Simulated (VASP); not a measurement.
```cif
data_Ca4F8
_chemical_formula_sum 'Ca4 F8'
_space_group_name_H-M_alt 'Fm-3m'
_space_group_IT_number 225
_space_group_name_Hall '-F 4 2 3'
_cell_length_a 5.42741
_cell_length_b 5.42741
_cell_length_c 5.42741
_cell_angle_alpha 90.000
_cell_angle_beta 90.000
_cell_angle_gamma 90.000
loop_
_atom_site_label
_atom_site_type_symbol
_atom_site_symmetry_multiplicity
_atom_site_Wyckoff_symbol
_atom_site_fract_x
_atom_site_fract_y
_atom_site_fract_z
_atom_site_occupancy
Ca1 Ca 4 a 0.00000 0.00000 0.00000 1
F1 F 8 c 0.25000 0.25000 0.25000 1
```
(The calculation used a cell of 3 atoms; values per cell refer to that cell.)

Computed with PBEsol GGA, VASP's PBE PAW potentials (set 64) (plane waves; VASP 6.6.1). Settings: 600 eV cut-off, 6×6×6 Γ-centred mesh, Gaussian smearing of 0.050 eV, potentials Ca_sv F.

Each relaxation starts from this cell; other phases were not tried.

Q: The cell is relaxed at 5 GPa. What happens?

A: The volume per atom goes from 13.32 to 12.64 Å³ (-5.1 %), and the cell becomes a = b = c = 5.3331 Å, α = β = γ = 90.00°, space group Fm-3m. The gap on the mesh goes from 7.20 to 7.51 eV.

Q: The cell is relaxed at 15 GPa. What happens?

A: The volume per atom goes from 13.32 to 11.71 Å³ (-12.1 %), and the cell becomes a = b = c = 5.198 Å, α = β = γ = 90.00°, space group Fm-3m. The gap on the mesh goes from 7.20 to 7.99 eV.

Failed runs are left out, and for metals the shear rows, which the mesh's noise covers.

The compound is CaF2 in the fluorite structure.
